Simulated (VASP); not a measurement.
Method: PW91 GGA, VASP's PBE PAW potentials (set 64) (plane waves; VASP 6.6.1).

A VASP calculation is set up with these files.

### INCAR
```
ALGO  =  All
EDIFF  =  1E-6
ENCUT  =  520
GGA  =  91
ISMEAR  =  0
ISPIN  =  2
ISYM  =  0
LASPH  =  .TRUE.
LCHARG  =  .FALSE.
LMAXMIX  =  4
LORBIT  =  10
LREAL  =  .FALSE.
LWAVE  =  .FALSE.
MAGMOM  =  0
NELM  =  200
NUPDOWN  =  0
PREC  =  Normal
SIGMA  =  0.01
SYSTEM  =  Sr atom
```

POSCAR:
```
Sr atom
1
   12.0000000000     0.0000000000     0.0000000000
    0.0000000000    12.5000000000     0.0000000000
    0.0000000000     0.0000000000    13.0000000000
Sr
1
Direct
  0.0000000000   0.0000000000   0.0000000000
```

File KPOINTS:
```
Automatic mesh
0
Gamma
1 1 1
0 0 0
```

POTCAR, in this order: Sr_sv (PBE.64 set). Program: vasp_gam. Read from the step before: WAVECAR.

The run wrote:

**OUTCAR**
```
 ion  position               nearest neighbor table
   1  0.000  0.000  0.000-
 Subroutine IBZKPT returns following result:
 Found      1 irreducible k-points:

 Following reciprocal coordinates:
            Coordinates               Weight
  0.000000  0.000000  0.000000      1.000000
   k-points           NKPTS =      1   k-points in BZ     NKDIM =      1   number of bands    NBANDS=      9
   number of dos      NEDOS =    301   number of ions     NIONS =      1
   total plane-waves  NPLWV = 392000
   dimension x,y,z NGX =    70 NGY =   70 NGZ =   80
   dimension x,y,z NGXF=   140 NGYF=  140 NGZF=  160
   ions per type =               1
   PREC   = normal    normal or accurate (medium, high low for compatibility)
   ISTART =      1    job   : 0-new  1-cont  2-samecut
   ICHARG =      0    charge: 1-file 2-atom 10-const
   ISPIN  =      2    spin polarized calculation?
   LNONCOLLINEAR =      F non collinear calculations
   LSORBIT =      F    spin-orbit coupling
   INIWAV =      1    electr: 0-lowe 1-rand  2-diag
   ENCUT  =  520.0 eV  38.22 Ry    6.18 a.u.  22.31 23.24 24.17*2*pi/ulx,y,z
   NELM   =    200;   NELMIN=  2; NELMDL=  0     # of ELM steps
   EDIFF  = 0.1E-05   stopping-criterion for ELM
   LREAL  =      F    real-space projection
   NLSPLINE    = F    spline interpolate recip. space projectors
   LMAXMIX     =    4 max onsite mixed and CHGCAR
   VOSKOWN=      0    Vosko Wilk Nusair interpolation
   EDIFFG = 0.1E-04   stopping-criterion for IOM
   NSW    =      0    number of steps for IOM
   NBLOCK =      1;   KBLOCK =      1    inner block; outer block
   IBRION =     -1    ionic relax: 0-MD 1-quasi-New 2-CG
   NFREE  =      0    steps in history (QN), initial steepest desc. (CG)
   ISIF   =      2    stress and relaxation
   ISYM   =      0    0-nonsym 1-usesym 2-fastsym
   TEIN   =    0.0    initial temperature
   TEBEG  =    0.0;   TEEND  =   0.0 temperature during run
   SMASS  =  -3.00    Nose mass-parameter (am)
   PSTRESS=    0.0 pullay stress
   NELECT =      10.0000    total number of electrons
...
```

File OSZICAR:
```
       N       E                     dE             d eps       ncg     rms           ort
SDA:   1    -0.333269660857E-01   -0.33327E-01    0.00000E+00     9   0.483E-02   0.000E+00
CGA:   2    -0.343894611544E-01   -0.10625E-02   -0.10616E-02     9   0.177E-02   0.481E-04
CGA:   3    -0.346631973422E-01   -0.27374E-03   -0.27376E-03     9   0.377E-03   0.147E-05
CGA:   4    -0.347280023010E-01   -0.64805E-04   -0.64748E-04     9   0.126E-03  -0.224E-05
CGA:   5    -0.347580913102E-01   -0.30089E-04   -0.30046E-04     9   0.516E-04   0.944E-06
CGA:   6    -0.347691679073E-01   -0.11077E-04   -0.11058E-04     9   0.192E-04   0.140E-05
CGA:   7    -0.347745752448E-01   -0.54073E-05   -0.53773E-05     9   0.878E-05   0.412E-06
CGA:   8    -0.347771724252E-01   -0.25972E-05   -0.26438E-05     9   0.379E-05  -0.535E-06
CGA:   9    -0.347783471190E-01   -0.11747E-05   -0.12598E-05     9   0.245E-05  -0.618E-06
CGA:  10    -0.347790450680E-01   -0.69795E-06   -0.75493E-06     9   0.132E-05  -0.411E-06
   1 F= -.34779045E-01 E0= -.34779045E-01  d E =-.844260E-43  mag=     0.0000
```

OUTCAR:
```
------------------------ aborting loop because EDIFF is reached ----------------------------------------
  FORCE on cell =-STRESS in cart. coord.  units (eV):
  Direction    XX          YY          ZZ          XY          YZ          ZX
  --------------------------------------------------------------------------------------
  Total       -0.0418842     -0.0267013     -0.0175472      0.0000128     -0.0000062     -0.0000220
  in kB       -0.0344133     -0.0219386     -0.0144173      0.0000106     -0.0000051     -0.0000181
  external PRESSURE =      -0.0235897 kB  Pullay stress =       0.0000000 kB
  volume of cell :     1950.00
      direct lattice vectors                 reciprocal lattice vectors
    12.000000000  0.000000000  0.000000000     0.083333333  0.000000000  0.000000000
     0.000000000 12.500000000  0.000000000     0.000000000  0.080000000  0.000000000
     0.000000000  0.000000000 13.000000000     0.000000000  0.000000000  0.076923077
 POSITION                                       TOTAL-FORCE (eV/Angst)
 -----------------------------------------------------------------------------------
      0.00000      0.00000      0.00000        -0.000008     -0.000112     -0.000025
 -----------------------------------------------------------------------------------
    total drift:                               -0.000008     -0.000112     -0.000025
  FREE ENERGIE OF THE ION-ELECTRON SYSTEM (eV)
  ---------------------------------------------------
  free  energy   TOTEN  =        -0.0347790451 eV

  energy  without entropy=       -0.0347790451  energy(sigma->0) =       -0.03477905

 total charge

# of ion       s       p       d       tot
------------------------------------------
    1        2.151   5.624   0.000   7.775

 magnetization (x)

# of ion       s       p       d       tot
------------------------------------------
    1        0.000  -0.000   0.000  -0.000
```
(Selected blocks of OUTCAR.)

The atom is in its closed-shell 5s² singlet, the ground state of Sr.

The cell is a free atom in a box.
